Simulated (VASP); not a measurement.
# Mg(0001): slab energy plus 1.0 eV a layer against layers, fitted and tested on a withheld row

System: Mg(0001), 14 Mg in the cell. From the study “Mg(0001) over its thickness”.

Method: a metal face over its thickness, PBE; plane waves and PAW (VASP 6.6.1). A straight line through the slab energies from 7 to 12 layers gives a surface energy of 0.54 J/m² for Mg(0001); with one or two rows fewer at either end it runs from 0.50 to 0.58. Its slope differs from the bulk run's energy by 4.7 meV a layer, and the value counted from the bulk run goes from 0.56 J/m² at 4 layers to 0.60 at 12. Over the series the work function lies between 3.65 and 3.81 eV, and the top spacing changes by +0.3 to +2.8 %. Slabs of more than 12 layers ran with LREAL = Auto and the others without, so they are kept out of the line.

Symmetric slabs, all atoms free; energies from the ends of the relaxations.

The table, with one value held back:

```
layers  slab energy plus 1.0 eV a layer (eV)
     4                                -1.410
     5                                -1.919
     6                                -2.403
     7                                     ?
     8                                -3.426
     9                                -3.935
    10                                -4.441
    11                                -4.931
    12                                -5.434
    14                                -6.441
```

Fit the rows given and predict the slab energy plus 1.0 eV a layer at layers = 7.

**Law.** Once the two faces no longer feel each other, each further layer adds one bulk energy, so the slab's energy is a straight line in the number of layers N. Only rows from 6 layers up that share one LREAL setting are used. In symbols, E = c0 + c1 N, with slab energy plus 1.0 eV a layer in eV.

**Fit.** Least squares on 6 rows: the means are 9.33333 for N and -4.095 for the value; the sums about the means are Sxx = 23.3333 and Sxy = -11.78. So c1 = Sxy/Sxx = -0.50486 and c0 = -4.095 − c1 × 9.33333 = 0.617.

```
layers   N  computed      fit  computed − fit
     6   6    -2.403  -2.4122          0.0092
     8   8    -3.426  -3.4219         -0.0041
     9   9    -3.935  -3.9267         -0.0083
    10  10    -4.441  -4.4316         -0.0094
    11  11    -4.931  -4.9365          0.0055
    12  12    -5.434  -5.4413          0.0073
```

The intercept holds both faces: γ = c0 / 2A = 0.617 eV / (2 × 8.791 Å²) × 16.02 = 0.562 J/m². The slope, less the constant added for each layer, is the energy of a bulk-like layer on this mesh.

**Prediction.** At layers = 7, N = 7, so the law predicts -2.9170 eV. The computed value is -2.919 eV, 0.0020 below the prediction (0.1 % of it). The row lies between fitted rows, so this is an interpolation. The miss is smaller than the rms residual of the fit, 0.0075.

Wall times in the study that this comes from, which may hold more runs than are used here (VASP, PBE, Mg), all on 4 MPI ranks of AMD EPYC 7571, shared host:

| run | atoms | k-mesh | cutoff | runs | wall time |
| --- | --- | --- | --- | --- | --- |
| cell relaxation | 2 | 14×14×8 | 420 eV | 1 | 29 s |
| SCF | 2 to 14 | 12×12×1 to 17×17×9 | 320 eV | 11 | 5 to 71 s each |
| relaxation of atoms | 4 to 14 | 12×12×1 | 320 eV | 10 | 24 s to 6.7 min each |

[Lines on the potential files, build, host, timing and source positions are cut from VASP's logs without a mark.]

[Logs are printed without paths, hosts, clocks, repeated set-up lines and the standing remarks that a program may print on its own settings, such as how far it seeks lower states.]

[Hosts, paths, dates, database ids (printed as entryN), source tags and the programs' standing remarks are cut or masked in the printed files.]

[Runs that stopped without an error message from VASP are left out.]

[In band tables of VASP the shares of atoms and orbitals are scaled to a sum of 1 inside the atoms' spheres.]
